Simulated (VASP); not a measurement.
A convergence study with VASP on BN (zinc blende): a few settings are varied, all else stays as given below, so the limit is that of these other settings.

```yaml
crystal:
  lattice:
    - [0.00000, 1.80750, 1.80750]
    - [1.80750, 0.00000, 1.80750]
    - [1.80750, 1.80750, 0.00000]
  atoms:
    - { symbol: B, position: [0.00000, 0.00000, 0.00000] }
    - { symbol: N, position: [0.25000, 0.25000, 0.25000] }
```

Level of theory: HSE06 screened hybrid, VASP's PBE PAW potentials (set 64) (plane waves; VASP). The last row used: 520 eV cut-off, 4×4×4 Γ-centred mesh, Gaussian smearing of 0.050 eV, potentials B N.

Gaps are read on the run's mesh, which can miss a band edge.

```csv
setting,E (eV/atom),pressure (GPa),gap on the mesh (eV),electronic steps
"ENCUT = 300, PRECFOCK = Fast",-10.1461,[?],5.705,16
"ENCUT = 400, PRECFOCK = Fast",-10.1461,-11.63,5.778,17
"ENCUT = 300, PRECFOCK = Normal",[?],-40.11,5.705,16
"ENCUT = 400, PRECFOCK = Normal",-10.1464,-11.60,5.778,17
"ENCUT = 520, PRECFOCK = Normal",-10.1500,-5.22,5.824,17
"ENCUT = 300, PRECFOCK = Accurate",-10.1463,-40.11,5.705,16
"ENCUT = 400, PRECFOCK = Accurate",-10.1464,-11.60,5.778,17
"ENCUT = 520, PRECFOCK = Accurate",-10.1500,-5.22,5.824,17
```

Question: What belongs in the gaps?

Answer: 
- ENCUT = 300, PRECFOCK = Fast, pressure (GPa): -40.12
- ENCUT = 300, PRECFOCK = Normal, E (eV/atom): -10.1462

Left out are rungs that failed or repeat a setting and relaxations that didn't move; long series are thinned to 24 rows.

The compound is BN in the zinc blende structure. The cell was not relaxed at this level.
